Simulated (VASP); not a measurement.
Given:

```yaml
crystal:
  lattice:
    - [0.00000, 3.14209, 3.19149]
    - [3.12975, 0.00000, 3.19149]
    - [3.12975, 3.14209, 0.00000]
  atoms:
    - { symbol: Mg, position: [0.25000, 0.25000, 0.25000] }
    - { symbol: Mg, position: [0.75000, 0.75000, 0.75000] }
    - { symbol: Ge, position: [0.99311, 0.00689, 0.00689] }
```

Calculation: PBE GGA, VASP's PBE PAW potentials (set 64) (plane waves; VASP 6.6.1). Settings: 400 eV cut-off, 6×6×6 Γ-centred mesh, Gaussian smearing of 0.050 eV, potentials Mg Ge_d.

Task: Give the stress tensor in GPa (positive for a compressed cell).

Result: 
```
3.33  0.00  0.00
0.00  3.03  0.00
0.00  0.00  1.59
```
The pressure is its mean diagonal, 2.65 GPa.

The compound is Mg2Ge in the antifluorite structure. The cell was not relaxed at this level, atoms are displaced from their ideal sites.
